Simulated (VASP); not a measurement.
# SrFeO (a cell with a defect) in VASP: single point with r2SCAN

Aim: the single point of SrFeO (a cell with a defect) with r2SCAN.

All numbers are computed with VASP 6.6.1; they aren't measurements. Logs are shortened: lines on timing, memory, paths and dates and some standing lists are left out, and cuts for length are marked.

## (1) Starting point

The cell holds a defect, 3 atoms: a = 4.082 Å, b = 4.081 Å, c = 3.553 Å, α = 90.00°, β = 90.03°, γ = 90.01°.

The cell was built by a generator and needn't be a form met in nature.

## (2) Single point, r2SCAN

Contents of POSCAR:

```
SrFeO
1.0
    4.0816080000     -0.0002350000     -0.0011710000
   -0.0002350000      4.0807180000      0.0001610000
   -0.0010190000      0.0001410000      3.5527030000
Sr Fe O
1 1 1
Direct
    0.5594270000      0.4665870000      0.5201870000
    0.9786980000      0.9887180000      0.0158820000
    0.5039940000      0.9782660000      0.9966260000
```

Contents of INCAR.step1:

```
PREC     = Accurate       # precision mode
ENCUT    = 520            # plane-wave cutoff, eV
ISMEAR   = -5             # smearing method
SIGMA    = 0.0773         # smearing width, eV
LREAL    = F              # projectors in reciprocal space
LASPH    = T              # aspherical terms in the spheres
NELM     = 100            # most SCF steps
LMAXMIX  = 4              # l up to which the mixer works
GGA      = PE             # functional
ALGO     = Normal         # electronic algorithm
EDIFF    = 1E-4           # SCF threshold, eV
LWAVE    = T              # write WAVECAR
LCHARG   = F              # write CHGCAR
```

Contents of INCAR.step2:

```
PREC     = Accurate       # precision mode
ENCUT    = 520            # plane-wave cutoff, eV
EDIFF    = 1E-6           # SCF threshold, eV
ISMEAR   = -1             # smearing method
SIGMA    = 0.0773         # smearing width, eV
LREAL    = F              # projectors in reciprocal space
LASPH    = T              # aspherical terms in the spheres
NELM     = 100            # most SCF steps
ALGO     = Normal         # electronic algorithm
ISIF     = 2              # what is computed and relaxed
LWAVE    = F              # write WAVECAR
LCHARG   = F              # write CHGCAR
LMAXMIX  = 4              # l up to which the mixer works
METAGGA  = R2SCAN         # meta-GGA
LMIXTAU  = T            
LORBIT   = 11             # projections on sites
ISTART   = 1
```

Contents of KPOINTS:

```
Automatic mesh
0
Gamma
  5 5 5
  0 0 0.5
```

Potentials or basis: VASP PAW PBE potentials, release 64 (Sr_sv, Fe, O).

Command:

```console
cat potpaw_PBE.64/Sr_sv/POTCAR potpaw_PBE.64/Fe/POTCAR potpaw_PBE.64/O/POTCAR > POTCAR
cp INCAR.step1 INCAR
mpirun -np 1 vasp_std > vasp.out
cp INCAR.step2 INCAR
mpirun -np 1 vasp_std > vasp.out
```

OUTCAR:

```text
PREC = Accurate
   ENCUT = 520
   EDIFF = 1E-6
   ISMEAR = -1
   LREAL = F
   LASPH = T
   NELM = 100
   ISIF = 2
   METAGGA = R2SCAN
   LORBIT = 11
   ISTART = 1

 ion  position               nearest neighbor table
   1  0.559  0.467  0.520-   3 2.62   3 2.70   3 2.74   3 2.81   2 3.14   2 3.15   2 3.25   2 3.27
                             2 3.54   2 3.55   2 3.64   2 3.66
   2  0.979  0.989  0.016-   3 1.94   3 2.15   1 3.14   1 3.15   1 3.25   1 3.27   1 3.54   1 3.55
                             1 3.64   1 3.66
   3  0.504  0.978  0.997-   2 1.94   2 2.15   1 2.62   1 2.70   1 2.74   1 2.81

  LATTYP: Found a triclinic cell.
 ALAT       =     5.4107535846
 B/A-ratio  =     0.7541866297
 C/A-ratio  =     1.5140691840
 COS(alpha) =     0.0000112735
 COS(beta)  =     0.5693114763
 COS(gamma) =     0.7542386051

  Lattice vectors:

 A1 = (   0.0012540000,  -4.0808590000,  -3.5528640000)
 A2 = (   0.0002350000,  -4.0807180000,  -0.0001610000)
 A3 = (  -4.0795700000,  -0.0000470000,  -7.1042350000)

Analysis of symmetry for initial positions (statically):
=====================================================================
 Subroutine PRICEL returns:
 Original cell was already a primitive cell.

 Routine SETGRP: Setting up the symmetry group for a
 triclinic supercell.

 Subroutine GETGRP returns: Found  1 space group operations
 (whereof  1 operations were pure point group operations)
 out of a pool of  2 trial point group operations.

The static configuration has the point symmetry C_1 .

Analysis of symmetry for dynamics (positions and initial velocities):
=====================================================================
 Subroutine PRICEL returns:
 Original cell was already a primitive cell.

 Routine SETGRP: Setting up the symmetry group for a
 triclinic supercell.

 Subroutine GETGRP returns: Found  1 space group operations
 (whereof  1 operations were pure point group operations)
 out of a pool of  2 trial point group operations.

The dynamic configuration has the point symmetry C_1 .

 Subroutine INISYM returns: Found  1 space group operations
 (whereof  1 operations are pure point group operations),
 and found     1 'primitive' translations

----------------------------------------------------------------------------------------

                                     Primitive cell

  volume of cell :      59.1734

  direct lattice vectors                    reciprocal lattice vectors
     4.081608000 -0.000235000 -0.001171000     0.245001501  0.000014106  0.000070272
    -0.000235000  4.080718000  0.000161000     0.000014106  0.245054916 -0.000009722
    -0.001019000  0.000141000  3.552703000     0.000080754 -0.000011101  0.281475846

  length of vectors
     4.081608175  4.080718010  3.552703149     0.245001511  0.245054916  0.281475858

  position of ions in fractional coordinates (direct lattice)
     0.559427000  0.466587000  0.520187000
     0.978698000  0.988718000  0.015882000
     0.503994000  0.978266000  0.996626000

  ion indices of the primitive-cell ions
   primitive index   ion index
                 1           1
                 2           2
                 3           3

----------------------------------------------------------------------------------------

 KPOINTS: Automatic mesh

Automatic generation of k-mesh.
 Grid dimensions read from file:
 generate k-points for:    5    5    5

 Generating k-lattice:

  Cartesian coordinates                     Fractional coordinates (reciprocal lattice)
     0.049000300  0.000002821  0.000014054     0.200000000  0.000000000  0.000000000
     0.000002821  0.049010983 -0.000001944    -0.000000000  0.200000000 -0.000000000
     0.000016151 -0.000002220  0.056295169     0.000000000 -0.000000000  0.200000000

  Length of vectors
     0.049000302  0.049010983  0.056295172

  Shift w.r.t. Gamma in fractional coordinates (k-lattice)
     0.000000000  0.000000000  0.500000000

 Subroutine IBZKPT returns following result:
 ===========================================

 Found     63 irreducible k-points:

 Following reciprocal coordinates:
            Coordinates               Weight
  0.000000  0.000000  0.100000      2.000000
  0.200000 -0.000000  0.100000      2.000000
  0.400000 -0.000000  0.100000      2.000000
 -0.400000  0.000000  0.100000      2.000000
 -0.200000 -0.000000  0.100000      2.000000
  0.000000  0.200000  0.100000      2.000000
[... 16 lines left out ...]
  0.400000 -0.200000  0.100000      2.000000
 -0.400000 -0.200000  0.100000      2.000000
 [... further k-points ...]
   k-points           NKPTS =     63   k-points in BZ     NKDIM =     63   number of bands    NBANDS=     16
   number of dos      NEDOS =    301   number of ions     NIONS =      3
   total plane-waves  NPLWV =  25200
   dimension x,y,z NGX =    30 NGY =   30 NGZ =   28
   dimension x,y,z NGXF=    60 NGYF=   60 NGZF=   56
   ions per type =               1   1   1
   NGX,Y,Z   is equivalent  to a cutoff of  12.22, 12.22, 13.10 a.u.
   NGXF,Y,Z  is equivalent  to a cutoff of  24.44, 24.44, 26.20 a.u.
 SYSTEM =  unknown system
   PREC   = accura    normal or accurate (medium, high low for compatibility)
   ISTART =      1    job   : 0-new  1-cont  2-samecut
   ICHARG =      0    charge: 1-file 2-atom 10-const
   ISPIN  =      1    spin polarized calculation?
   LNONCOLLINEAR =      F non collinear calculations
   LSORBIT =      F    spin-orbit coupling
   LASPH  =      T    aspherical Exc in radial PAW
   ENCUT  =  520.0 eV  38.22 Ry    6.18 a.u.   7.59  7.59  6.61*2*pi/ulx,y,z
   NELM   =    100;   NELMIN=  2; NELMDL=  0     # of ELM steps
   EDIFF  = 0.1E-05   stopping-criterion for ELM
   LREAL  =      F    real-space projection
[... 7 lines left out ...]
   TEBEG  =    0.0;   TEEND  =   0.0 temperature during run
   PSTRESS=    0.0 pullay stress
   NELECT =      24.0000    total number of electrons
   NUPDOWN=      -1.0000    fix difference up-down
   EMIN   =  10.00;   EMAX   =-10.00  energy-range for DOS
   EFERMI =   0.00;   METHOD = LEGACY
   ISMEAR =    -1;   SIGMA  =   0.08  broadening in eV -4-tet -1-fermi 0-gaus
   EFERMI_NEDOS =   21; number of points for ismear=-14 and -15
   IALGO  =     38    algorithm
   IMIX   =      4    mixing-type and parameters
     AMIX     =   0.40;   BMIX     =  1.00
     AMIX_MAG =   1.60;   BMIX_MAG =  1.00
  volume/ion in A,a.u.               =      19.72       133.11
  Fermi-wavevector in a.u.,A,eV,Ry     =   1.211815  2.289998 19.980096  1.468496
  Thomas-Fermi vector in A             =   2.347319
   LORBIT       =     11    0 simple, 1 ext, 2 COOP (PROOUT), +10 PAW based schemes
   METAGGA = R2SCAN    functional components
   LHFCALC =     F    Hartree Fock is set to
   AEXX    =    0.0000 exact exchange contribution
   IVDW    =     0    specifies the selected vdW correction
   LEPSILON=     F    determine dielectric tensor
   LRPA    =     F    only Hartree local field effects (RPA)
 non-spin polarized calculation
  energy-cutoff  :      520.00
  volume of cell :       59.17
 maximum number of plane-waves:      1612
 NGX is ok and might be reduce to    30
   NGX = 15   NGY = 15   NGZ = 13

 number of electron      24.0000003 magnetization

 Free energy of the ion-electron system (eV)
  ---------------------------------------------------
  ext. energy  EPLUGINS =         0.00000000
  ---------------------------------------------------
  free energy    TOTEN  =       -37.27049788 eV

  energy without entropy =      -37.17302006  energy(sigma->0) =      -37.22175897

 E-fermi :   2.8326     XC(G=0): -10.2037

 val. band max:        2.8199442510   @ k =   0.4000   0.0000   0.5000
 cond. band min:       2.8598721670   @ k =  -0.0000   0.4000   0.3000
 fundamental gap:      0.0399279159
 Fermi energy:         2.8326216299

 k-point     1 :       0.0000    0.0000    0.1000
  band No.  band energies     occupation
      1     -33.6246      2.00000
      2     -17.0818      2.00000
      3     -15.0087      2.00000
      4     -14.9307      2.00000
      5     -14.8437      2.00000
      6      -1.9228      2.00000
[... 8 lines left out ...]
     15       5.7900      0.00000
     16       7.1268      0.00000

 k-point     2 :       0.2000   -0.0000    0.1000
  band No.  band energies     occupation
      1     -33.6213      2.00000
      2     -17.0226      2.00000
      3     -15.0742      2.00000
      4     -14.9253      2.00000
      5     -14.8385      2.00000
      6      -2.5719      2.00000
[... 8 lines left out ...]
     15       5.7575      0.00000
     16       7.2474      0.00000

 k-point     3 :       0.4000   -0.0000    0.1000
  band No.  band energies     occupation
      1     -33.6159      2.00000
      2     -16.9241      2.00000
      3     -15.1780      2.00000
      4     -14.9164      2.00000
      5     -14.8293      2.00000
      6      -3.3722      2.00000
[... 8 lines left out ...]
     15       6.0163      0.00000
     16       6.2213      0.00000

 k-point     4 :      -0.4000    0.0000    0.1000
  band No.  band energies     occupation
      1     -33.6159      2.00000
      2     -16.9243      2.00000
      3     -15.1777      2.00000
      4     -14.9164      2.00000
      5     -14.8293      2.00000
      6      -3.3728      2.00000
[... 8 lines left out ...]
     15       6.0262      0.00000
     16       6.2371      0.00000
[... 324 lines left out ...]
 k-point    22 :       0.2000   -0.2000    0.1000
  band No.  band energies     occupation
      1     -33.6169      2.00000
      2     -17.1693      2.00000
      3     -15.0689      2.00000
      4     -14.9207      2.00000
      5     -14.6754      2.00000
      6      -2.5841      2.00000
[... 8 lines left out ...]
     15       5.9706      0.00000
     16       6.5172      0.00000

 k-point    23 :       0.4000   -0.2000    0.1000
  band No.  band energies     occupation
      1     -33.6116      2.00000
      2     -17.0748      2.00000
      3     -15.1706      2.00000
      4     -14.9123      2.00000
      5     -14.6596      2.00000
      6      -3.3871      2.00000
[... 8 lines left out ...]
     15       6.0392      0.00000
     16       6.3843      0.00000

 k-point    24 :      -0.4000   -0.2000    0.1000
  band No.  band energies     occupation
      1     -33.6116      2.00000
      2     -17.0749      2.00000
      3     -15.1705      2.00000
      4     -14.9123      2.00000
      5     -14.6595      2.00000
      6      -3.3851      2.00000
[... 8 lines left out ...]
     15       5.9890      0.00000
     16       6.4090      0.00000

 [... further k-points ...]

------------------------ aborting loop because EDIFF is reached ----------------------------------------

  FORCE on cell =-STRESS in cart. coord.  units (eV):
  Direction    XX          YY          ZZ          XY          YZ          ZX
  --------------------------------------------------------------------------------------
  -------------------------------------------------------------------------------------
  Total       -9.8795900     -3.5709995     -1.3463411     -0.0927763     -0.0815637      0.0064732
  in kB     -267.4993699    -96.6882358    -36.4534762     -2.5120082     -2.2084153      0.1752670
  external PRESSURE =    -133.5470273 kB  Pullay stress =       0.0000000 kB

 VOLUME and BASIS-vectors are now :
 -----------------------------------------------------------------------------
  energy-cutoff  :      520.00
  volume of cell :       59.17
      direct lattice vectors                 reciprocal lattice vectors
     4.081608000 -0.000235000 -0.001171000     0.245001501  0.000014106  0.000070272
    -0.000235000  4.080718000  0.000161000     0.000014106  0.245054916 -0.000009722
    -0.001019000  0.000141000  3.552703000     0.000080754 -0.000011101  0.281475846

 POSITION                                       TOTAL-FORCE (eV/Angst)
 -----------------------------------------------------------------------------------
      2.28272      1.90395      1.84749        -0.709013      0.191775     -0.128011
      3.99441      4.03445      0.05544         0.613736     -0.313361     -0.294874
      2.05586      3.99205      3.54028         0.095276      0.121586      0.422885
 -----------------------------------------------------------------------------------
    total drift:                               -0.024576     -0.000197      0.000198

  FREE ENERGIE OF THE ION-ELECTRON SYSTEM (eV)
  ---------------------------------------------------
  free  energy   TOTEN  =       -37.2704978835 eV

  energy  without entropy=      -37.1730200556  energy(sigma->0) =      -37.22175897

 total charge

# of ion       s       p       d       tot
------------------------------------------
    1        2.011   5.864   0.212   8.087
    2        0.378   0.242   6.301   6.920
    3        1.556   3.390   0.000   4.946
--------------------------------------------------
tot          3.945   9.496   6.513  19.953
```

Run time: 2.4 min. Hardware: 1 thread of Intel Xeon Platinum 8488C (Sapphire Rapids), shared host; peak memory 0.22 GiB.

What came out:

```
Free energy                                           : -37.2705 eV
Pressure                                              : -13.4 GPa
Largest force                                         : 0.750 eV/Å
Band gap on the k mesh                                : none (metal or under the smearing width)
Valence electrons inside the program's atomic spheres : Sr 8.09; Fe 6.92; O 4.95
```

Forces in eV/Å, atoms in the order of the input:
```
Sr  -0.709  0.192 -0.128
Fe   0.614 -0.313 -0.295
O    0.095  0.122  0.423
```

Stress tensor (GPa, compression positive):
```
-26.75  -0.25   0.02
 -0.25  -9.67  -0.22
  0.02  -0.22  -3.65
```

Caveat: the PAW data sets were made with another functional, which shifts forces and pressure a little; the run has no spin polarisation; semilocal functionals often make such compounds metallic where correlation or magnetic order opens a gap, which also shifts bond lengths; tetrahedron occupations give inexact forces and stress in metals.
